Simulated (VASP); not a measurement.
# Cd2SeS (R-3m) in VASP: further runs

Cd2SeS is run at these levels: PBEsol, LDA; tasks: single point.

Program: VASP 6.6.1. These are calculated values, not measurements. Logs are shortened: lines on timing, memory, paths and dates and some standing lists are left out, and cuts for length are marked.

### Step 1. The cell of the first run

It takes space group R-3m (No. 166, trigonal). Conventional cell: a = 3.939 Å, b = 3.939 Å, c = 19.296 Å, α = 90.00°, β = 90.00°, γ = 120.00°. S (site symmetry -3m) has 6 Cd at 2.75 Å within 3.6 Å. Within 3.7 Å of Se (site symmetry -3m) lie 6 Cd at 2.82 Å. Cd (site symmetry 3m) has 3 S at 2.75 Å and 3 Se at 2.82 Å within 3.6 Å.

### Step 2. Single point, PBEsol

The input, INCAR:

```
SYSTEM = Cd2SeS
PREC = Accurate ; ENCUT = 520
EDIFF = 1E-6 ; ISMEAR = 1
SIGMA = 0.05 ; LREAL = .FALSE.
LASPH = .TRUE. ; NELM = 100
ALGO = Normal ; ISIF = 2
LWAVE = .FALSE. ; LCHARG = .FALSE.
GGA = PS ; NBANDS = 26
```

The input, KPOINTS:

```
Automatic mesh
0
G
  6 6 6
  0 0 0
```

The input, POSCAR:

```
Cd2SeS
1.0
    1.9694779008      1.1370785962      6.4318416944
   -1.9694779008      1.1370785962      6.4318416944
    0.0000000000     -2.2741571924      6.4318416944
S Se Cd
1 1 2
Direct
    1.0000000000      0.0000000000      0.0000000000
    0.5000000000      0.5000000000      0.5000000000
    0.2530031832      0.2530031832      0.2530031832
    0.7469968168      0.7469968168      0.7469968168
```

Potentials or basis: VASP PAW PBE potentials, release 64 (S, Se, Cd).

On the command line:

```console
cat potpaw_PBE.64/S/POTCAR potpaw_PBE.64/Se/POTCAR potpaw_PBE.64/Cd/POTCAR > POTCAR
mpirun -np 1 vasp_std > vasp.out
```

OUTCAR:

```text
SYSTEM = Cd2SeS
   PREC = Accurate
   ENCUT = 520
   EDIFF = 1E-6
   ISMEAR = 1
   LREAL = .FALSE.
   LASPH = .TRUE.
   NELM = 100
   ISIF = 2
   GGA = PS

 ion  position               nearest neighbor table
   1  0.000  0.000  0.000-   4 2.75   4 2.75   3 2.75   3 2.75   4 2.75   3 2.75
   2  0.500  0.500  0.500-   3 2.82   3 2.82   4 2.82   4 2.82   3 2.82   4 2.82
   3  0.253  0.253  0.253-   1 2.75   1 2.75   1 2.75   2 2.82   2 2.82   2 2.82
   4  0.747  0.747  0.747-   1 2.75   1 2.75   1 2.75   2 2.82   2 2.82   2 2.82

  LATTYP: Found a trigonal (rhomboedric) cell.
 ALAT       =     6.8220509026
 COS(alpha) =     0.8333127781

  Lattice vectors:

 A1 = (   1.9694779008,   1.1370785962,   6.4318416944)
 A2 = (  -1.9694779008,   1.1370785962,   6.4318416944)
 A3 = (   0.0000000000,  -2.2741571924,   6.4318416944)

Analysis of symmetry for initial positions (statically):
=====================================================================
 Subroutine PRICEL returns:
 Original cell was already a primitive cell.

 Routine SETGRP: Setting up the symmetry group for a
 trigonal (rhombohedral) supercell.

 Subroutine GETGRP returns: Found 12 space group operations
 (whereof 12 operations were pure point group operations)
 out of a pool of 12 trial point group operations.

The static configuration has the point symmetry D_3d.

Analysis of symmetry for dynamics (positions and initial velocities):
=====================================================================
 Subroutine PRICEL returns:
 Original cell was already a primitive cell.

 Routine SETGRP: Setting up the symmetry group for a
 trigonal (rhombohedral) supercell.

 Subroutine GETGRP returns: Found 12 space group operations
 (whereof 12 operations were pure point group operations)
 out of a pool of 12 trial point group operations.

The dynamic configuration has the point symmetry D_3d.

 Subroutine INISYM returns: Found 12 space group operations
 (whereof 12 operations are pure point group operations),
 and found     1 'primitive' translations

----------------------------------------------------------------------------------------

                                     Primitive cell

  volume of cell :      86.4228

  direct lattice vectors                    reciprocal lattice vectors
     1.969477901  1.137078596  6.431841694     0.253874390  0.146574447  0.051825488
    -1.969477901  1.137078596  6.431841694    -0.253874390  0.146574447  0.051825488
     0.000000000 -2.274157192  6.431841694     0.000000000 -0.293148894  0.051825488

  length of vectors
     6.822050903  6.822050903  6.822050903     0.297694735  0.297694735  0.297694735

  position of ions in fractional coordinates (direct lattice)
     0.000000000  0.000000000  0.000000000
     0.500000000  0.500000000  0.500000000
     0.253003183  0.253003183  0.253003183
     0.746996817  0.746996817  0.746996817

  ion indices of the primitive-cell ions
   primitive index   ion index
                 1           1
                 2           2
                 3           3
                 4           4

----------------------------------------------------------------------------------------

 KPOINTS: Automatic mesh

Automatic generation of k-mesh.
 Grid dimensions read from file:
 generate k-points for:    6    6    6

 Generating k-lattice:

  Cartesian coordinates                     Fractional coordinates (reciprocal lattice)
     0.042312398  0.024429075  0.008637581     0.166666667  0.000000000  0.000000000
    -0.042312398  0.024429075  0.008637581     0.000000000  0.166666667  0.000000000
     0.000000000 -0.048858149  0.008637581     0.000000000  0.000000000  0.166666667

  Length of vectors
     0.049615789  0.049615789  0.049615789

  Shift w.r.t. Gamma in fractional coordinates (k-lattice)
     0.000000000  0.000000000  0.000000000

 Subroutine IBZKPT returns following result:
 ===========================================

 Found     32 irreducible k-points:

 Following reciprocal coordinates:
            Coordinates               Weight
  0.000000  0.000000  0.000000      1.000000
  0.166667  0.000000  0.000000      6.000000
  0.333333  0.000000 -0.000000      6.000000
  0.500000 -0.000000  0.000000      3.000000
  0.166667  0.166667  0.000000      6.000000
  0.333333  0.166667  0.000000     12.000000
[... 16 lines left out ...]
  0.500000  0.500000  0.166667      6.000000
 -0.333333  0.500000  0.166667     12.000000
 [... further k-points ...]
   k-points           NKPTS =     32   k-points in BZ     NKDIM =     32   number of bands    NBANDS=     26
   number of dos      NEDOS =    301   number of ions     NIONS =      4
   total plane-waves  NPLWV = 157464
   dimension x,y,z NGX =    54 NGY =   54 NGZ =   54
   dimension x,y,z NGXF=   108 NGYF=  108 NGZF=  108
   ions per type =               1   1   2
   NGX,Y,Z   is equivalent  to a cutoff of  13.16, 13.16, 13.16 a.u.
   NGXF,Y,Z  is equivalent  to a cutoff of  26.32, 26.32, 26.32 a.u.
 SYSTEM =  Cd2SeS
   PREC   = accura    normal or accurate (medium, high low for compatibility)
   ISTART =      0    job   : 0-new  1-cont  2-samecut
   ICHARG =      2    charge: 1-file 2-atom 10-const
   ISPIN  =      1    spin polarized calculation?
   LNONCOLLINEAR =      F non collinear calculations
   LSORBIT =      F    spin-orbit coupling
   LASPH  =      T    aspherical Exc in radial PAW
   ENCUT  =  520.0 eV  38.22 Ry    6.18 a.u.  12.68 12.68 12.68*2*pi/ulx,y,z
   NELM   =    100;   NELMIN=  2; NELMDL= -5     # of ELM steps
   EDIFF  = 0.1E-05   stopping-criterion for ELM
   LREAL  =      F    real-space projection
   EDIFFG = 0.1E-04   stopping-criterion for IOM
   NSW    =      0    number of steps for IOM
   IBRION =     -1    ionic relax: 0-MD 1-quasi-New 2-CG
   NFREE  =      0    steps in history (QN), initial steepest desc. (CG)
   ISIF   =      2    stress and relaxation
   ISYM   =      2    0-nonsym 1-usesym 2-fastsym
   POTIM  = 0.5000    time-step for ionic-motion
   TEBEG  =    0.0;   TEEND  =   0.0 temperature during run
   PSTRESS=    0.0 pullay stress
   NELECT =      36.0000    total number of electrons
   NUPDOWN=      -1.0000    fix difference up-down
   EMIN   =  10.00;   EMAX   =-10.00  energy-range for DOS
   EFERMI =   0.00;   METHOD = LEGACY
   ISMEAR =     1;   SIGMA  =   0.05  broadening in eV -4-tet -1-fermi 0-gaus
   EFERMI_NEDOS =   21; number of points for ismear=-14 and -15
   IALGO  =     38    algorithm
   IMIX   =      4    mixing-type and parameters
     AMIX     =   0.40;   BMIX     =  1.00
     AMIX_MAG =   1.60;   BMIX_MAG =  1.00
  volume/ion in A,a.u.               =      21.61       145.80
  Fermi-wavevector in a.u.,A,eV,Ry     =   1.222643  2.310460 20.338743  1.494855
  Thomas-Fermi vector in A             =   2.357782
   LORBIT       =      0    0 simple, 1 ext, 2 COOP (PROOUT), +10 PAW based schemes
   GGA     = PS    functional components
   LHFCALC =     F    Hartree Fock is set to
   AEXX    =    0.0000 exact exchange contribution
   IVDW    =     0    specifies the selected vdW correction
   LEPSILON=     F    determine dielectric tensor
   LRPA    =     F    only Hartree local field effects (RPA)
 non-spin polarized calculation
 Methfessel and Paxton  Order N= 1 SIGMA  =   0.05
  energy-cutoff  :      520.00
  volume of cell :       86.42
 maximum number of plane-waves:      2381
 NGX is ok and might be reduce to    54
   NGX = 25   NGY = 25   NGZ = 25

 number of electron      35.9999998 magnetization

 Free energy of the ion-electron system (eV)
  ---------------------------------------------------
  ext. energy  EPLUGINS =         0.00000000
  ---------------------------------------------------
  free energy    TOTEN  =       -12.58609951 eV

  energy without entropy =      -12.58608217  energy(sigma->0) =      -12.58609373

 E-fermi :   2.7401     XC(G=0): -10.4937

 val. band max:        2.7208891852   @ k =   0.5000   0.3333   0.3333
 cond. band min:       2.7608090918   @ k =   0.0000   0.0000   0.0000
 fundamental gap:      0.0399199065
 Fermi energy:         2.7400801681

 k-point     1 :       0.0000    0.0000    0.0000
  band No.  band energies     occupation
      1     -10.3571      2.00000
      2      -9.2520      2.00000
      3      -5.4190      2.00000
      4      -5.4190      2.00000
      5      -5.3615      2.00000
      6      -5.1371      2.00000
[... 18 lines left out ...]
     25      11.5330      0.00000
     26      11.5330      0.00000

 k-point     2 :       0.1667    0.0000    0.0000
  band No.  band energies     occupation
      1     -10.1551      2.00000
      2      -9.2727      2.00000
      3      -5.3700      2.00000
      4      -5.3114      2.00000
      5      -5.2354      2.00000
      6      -5.2111      2.00000
[... 18 lines left out ...]
     25      10.5501      0.00000
     26      11.0591      0.00000

 k-point     3 :       0.3333    0.0000   -0.0000
  band No.  band energies     occupation
      1      -9.7047      2.00000
      2      -9.2838      2.00000
      3      -5.3068      2.00000
      4      -5.2870      2.00000
      5      -5.2348      2.00000
      6      -5.1976      2.00000
[... 18 lines left out ...]
     25      10.5562      0.00000
     26      10.6610      0.00000

 k-point     4 :       0.5000   -0.0000    0.0000
  band No.  band energies     occupation
      1      -9.4342      2.00000
      2      -9.2958      2.00000
      3      -5.2607      2.00000
      4      -5.2300      2.00000
      5      -5.2280      2.00000
      6      -5.2110      2.00000
[... 18 lines left out ...]
     25      10.4844      0.00000
     26      10.7038      0.00000

 k-point     5 :       0.1667    0.1667    0.0000
  band No.  band energies     occupation
      1     -10.1343      2.00000
      2      -9.3050      2.00000
      3      -5.3319      2.00000
      4      -5.2699      2.00000
      5      -5.2501      2.00000
      6      -5.2087      2.00000
[... 18 lines left out ...]
     25      10.6549      0.00000
     26      10.6628      0.00000

 k-point     6 :       0.3333    0.1667    0.0000
  band No.  band energies     occupation
      1      -9.7958      2.00000
      2      -9.3198      2.00000
      3      -5.3304      2.00000
      4      -5.2894      2.00000
      5      -5.2354      2.00000
      6      -5.1815      2.00000
[... 427 lines left out ...]
 k-point    21 :      -0.3333    0.3333    0.1667
  band No.  band energies     occupation
      1      -9.4585      2.00000
      2      -9.2676      2.00000
      3      -5.3291      2.00000
      4      -5.2237      2.00000
      5      -5.2222      2.00000
      6      -5.1788      2.00000
[... 18 lines left out ...]
     25      10.4881      0.00000
     26      11.6969      0.00000

 k-point    22 :      -0.1667    0.3333    0.1667
  band No.  band energies     occupation
      1      -9.4395      2.00000
      2      -9.2952      2.00000
      3      -5.3782      2.00000
      4      -5.3305      2.00000
      5      -5.2076      2.00000
      6      -5.2044      2.00000
[... 18 lines left out ...]
     25      10.2699      0.00000
     26      11.2625      0.00000

 k-point    23 :       0.5000    0.5000    0.1667
  band No.  band energies     occupation
      1      -9.5771      2.00000
      2      -9.4163      2.00000
      3      -5.3838      2.00000
      4      -5.3451      2.00000
      5      -5.2477      2.00000
      6      -5.2387      2.00000
[... 18 lines left out ...]
     25      11.0384      0.00000
     26      12.2135      0.00000

 k-point    24 :      -0.3333    0.5000    0.1667
  band No.  band energies     occupation
      1      -9.4467      2.00000
      2      -9.2788      2.00000
      3      -5.3279      2.00000
      4      -5.2691      2.00000
      5      -5.2492      2.00000
      6      -5.2388      2.00000
[... 18 lines left out ...]
     25      11.1554      0.00000
     26      11.8117      0.00000

 [... further k-points ...]
[... 5 lines left out ...]
  --------------------------------------------------------------------------------------
  -------------------------------------------------------------------------------------
  Total       -0.9686865     -0.9686865     -0.8965807      0.0000000      0.0000000     -0.0000000
  in kB      -17.9583166    -17.9583166    -16.6215589      0.0000000      0.0000000     -0.0000000
  external PRESSURE =     -17.5127307 kB  Pullay stress =       0.0000000 kB

 VOLUME and BASIS-vectors are now :
 -----------------------------------------------------------------------------
  energy-cutoff  :      520.00
  volume of cell :       86.42
      direct lattice vectors                 reciprocal lattice vectors
     1.969477901  1.137078596  6.431841694     0.253874390  0.146574447  0.051825488
    -1.969477901  1.137078596  6.431841694    -0.253874390  0.146574447  0.051825488
     0.000000000 -2.274157192  6.431841694     0.000000000 -0.293148894  0.051825488

 POSITION                                       TOTAL-FORCE (eV/Angst)
 -----------------------------------------------------------------------------------
      0.00000      0.00000      0.00000         0.000000     -0.000000     -0.000000
      0.00000      0.00000      9.64776         0.000000     -0.000000     -0.000000
      0.00000      0.00000      4.88183         0.000000     -0.000000      0.045239
      0.00000      0.00000     14.41370         0.000000      0.000000     -0.045239
 -----------------------------------------------------------------------------------
    total drift:                               -0.000000     -0.000000      0.000000

  FREE ENERGIE OF THE ION-ELECTRON SYSTEM (eV)
  ---------------------------------------------------
  free  energy   TOTEN  =       -12.5860995140 eV

  energy  without entropy=      -12.5860821735  energy(sigma->0) =      -12.58609373
```

It took 6.2 min on 1 thread of Intel Xeon 8259CL, shared host; peak memory 0.42 GiB.

What came out:

```yaml
Free_energy: -12.5861 eV
Pressure: -1.8 GPa
Largest_force: 0.045 eV/Å
Band_gap_on_the_k_mesh: zero (bands 18 and 19 overlap by 0.10 eV)
```

Forces in eV/Å, atoms in the order of the input:
```
S    0.000  0.000  0.000
Se   0.000  0.000  0.000
Cd   0.000  0.000  0.045
Cd   0.000  0.000 -0.045
```

Stress tensor (GPa, compression positive):
```
-1.80  0.00  0.00
 0.00 -1.80  0.00
 0.00  0.00 -1.66
```

Caveat: semilocal functionals underestimate gaps, and a narrow one can read as zero; the PAW data sets were made with another functional, which shifts forces and pressure a little.

### Step 3. Single point, LDA

The input, INCAR:

```
PREC = Accurate
ENCUT = 520
EDIFF = 1E-7
ISMEAR = -1
SIGMA = 0.02
LREAL = F
LASPH = T
NELM = 100
ALGO = Normal
ISIF = 2
LWAVE = F
LCHARG = T
LELF = T
LVHAR = T
NBANDS = 26
```

The input, KPOINTS:

```
regular mesh
0
Gamma
  6 6 6
```

POSCAR is that of step 2.

Potentials or basis: VASP PAW LDA potentials, release 64 (S, Se, Cd).

On the command line:

```console
cat potpaw_LDA.64/S/POTCAR potpaw_LDA.64/Se/POTCAR potpaw_LDA.64/Cd/POTCAR > POTCAR
mpirun -np 1 vasp_std > vasp.out
```

Wall time 8.7 min (1 thread of Intel Xeon 8259CL, shared host); peak memory 0.34 GiB.

It converged, with:

```
Free energy            : -13.7633 eV
Pressure               : -4.1 GPa
Largest force          : 0.040 eV/Å
Band gap on the k mesh : zero (bands 18 and 19 overlap by 0.10 eV)
```

Forces on the atoms (eV/Å):
```
S    0.000  0.000  0.000
Se   0.000  0.000  0.000
Cd   0.000  0.000  0.040
Cd   0.000  0.000 -0.040
```

Stress tensor (GPa, compression positive):
```
-4.17  0.00  0.00
 0.00 -4.17  0.00
 0.00  0.00 -4.05
```

Levels at points of the mesh, in eV from the Fermi level:
```
           k point  band 15  band 16  band 17  band 18  band 19  band 20  band 21  band 22
(0.00, 0.00, 0.00)    -0.93    -0.82     0.01     0.01     0.23     2.99     5.31     5.31
(0.50, 0.00, 0.00)    -2.34    -2.12    -1.60    -1.13     2.00     2.05     5.71     5.93
(0.50, 0.50, 0.00)    -2.32    -2.30    -0.43    -0.12    -0.09     2.98     5.31     5.33
(0.50, 0.50, 0.50)    -0.80    -0.80    -0.18    -0.18     2.71     2.88     6.23     6.52
```

Caveat: the cell stands under tension; semilocal functionals underestimate gaps, and a narrow one can read as zero.

(Part 1 of 2 ends here.)

The gap in the log of VASP goes by the Fermi energy; the results here count the filled bands.